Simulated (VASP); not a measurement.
Output of a VASP run:

File OSZICAR:
```
       N       E                     dE             d eps       ncg     rms          rms(c)
DAV:   1     0.737488866343E+03    0.73749E+03   -0.27960E+04  1824   0.159E+03
DAV:   2     0.851986498515E+02   -0.65229E+03   -0.63394E+03  1760   0.484E+02
DAV:   3    -0.299866466852E+02   -0.11519E+03   -0.11031E+03  2136   0.180E+02
DAV:   4    -0.364293274605E+02   -0.64427E+01   -0.63784E+01  2016   0.451E+01
DAV:   5    -0.366820922930E+02   -0.25276E+00   -0.25249E+00  2152   0.869E+00    0.121E+01
DAV:   6    -0.353612292358E+02    0.13209E+01   -0.30672E+00  2416   0.795E+00    0.817E+00
DAV:   7    -0.353716767236E+02   -0.10447E-01   -0.10360E+00  2144   0.345E+00    0.282E+00
DAV:   8    -0.353616427479E+02    0.10034E-01   -0.11488E-01  2320   0.203E+00    0.492E-01
DAV:   9    -0.353620554280E+02   -0.41268E-03   -0.14671E-02  2040   0.726E-01    0.154E-01
DAV:  10    -0.353622680900E+02   -0.21266E-03   -0.12748E-03  2152   0.161E-01    0.101E-01
DAV:  11    -0.353623859070E+02   -0.11782E-03   -0.33709E-04  2400   0.926E-02    0.313E-02
DAV:  12    -0.353623817028E+02    0.42042E-05   -0.75939E-05  2240   0.411E-02    0.114E-02
DAV:  13    -0.353623856107E+02   -0.39079E-05   -0.11171E-05  1648   0.192E-02    0.380E-03
DAV:  14    -0.353623857387E+02   -0.12801E-06   -0.13277E-06  1336   0.848E-03
   1 F= -.35362386E+02 E0= -.35362386E+02  d E =-.284995E-31
```

**OUTCAR**
```
------------------------ aborting loop because EDIFF is reached ----------------------------------------
  FORCE on cell =-STRESS in cart. coord.  units (eV):
  Direction    XX          YY          ZZ          XY          YZ          ZX
  --------------------------------------------------------------------------------------
  Total        2.7279311      3.0816980      2.1257897      0.0000000     -0.0000000      0.0000000
  in kB       21.8528729     24.6868235     17.0292468      0.0000000     -0.0000000      0.0000000
  external PRESSURE =      21.1896477 kB  Pullay stress =       0.0000000 kB
  volume of cell :      200.00
      direct lattice vectors                 reciprocal lattice vectors
    11.311137000  0.000000000  0.000000000     0.088408442  0.000000000  0.000000000
     0.000000000  3.928766000  0.000000000     0.000000000  0.254532848  0.000000000
     0.000000000  0.000000000  4.500627000     0.000000000  0.000000000  0.222191264
  FREE ENERGIE OF THE ION-ELECTRON SYSTEM (eV)
  ---------------------------------------------------
  free  energy   TOTEN  =       -35.3623857387 eV

  energy  without entropy=      -35.3623857387  energy(sigma->0) =      -35.36238574
```
(Selected blocks of OUTCAR.)

File POSCAR:
```
SnS
1
   11.3111370000     0.0000000000     0.0000000000
    0.0000000000     3.9287660000     0.0000000000
    0.0000000000     0.0000000000     4.5006270000
Sn S
4 4
Direct
  0.6216300000   0.2500000000   0.3695400000
  0.3783700000   0.7500000000   0.6304600000
  0.8783700000   0.7500000000   0.8695400000
  0.1216300000   0.2500000000   0.1304600000
  0.3475000000   0.2500000000   0.0106000000
  0.6525000000   0.7500000000   0.9894000000
  0.1525000000   0.7500000000   0.5106000000
  0.8475000000   0.2500000000   0.4894000000
```

Question: Write an INCAR and KPOINTS that could have produced this output.

Answer: Several could match; the one computed here: the input of the run itself, PBE GGA, plane waves, VASP's PBE PAW potentials (set 64).

KPOINTS:
```
Automatic mesh
0
Gamma
2 5 5
0 0 0
```

**INCAR**
```
! general
SYSTEM =SnS
PREC   =Accurate
ENCUT  =300   ! plane-wave cut-off (eV)
LREAL  =.False.   ! projection in real space or not
LASPH  =.True.

! electronic loop
EDIFF  =1E-6
NELM   =100
ALGO   =Normal
LMAXMIX=4

! smearing
ISMEAR =0   ! Gaussian
SIGMA  =0.01   ! width (eV)

! functional
GGA    =PE   ! PBE

! ions
ISIF   =2   ! forces and stress, cell fixed

! output
LWAVE  =.False.
LCHARG =.False.
```

POTCAR, in this order: Sn_d S (PBE.64 set). Program: vasp_std.

At this cut-off the stress carries a Pulay error, which pulls relaxed volumes low.

The structure comes from a computed database's SnS entry; how it stands against other phases isn't given here. The cell was not relaxed at this level.
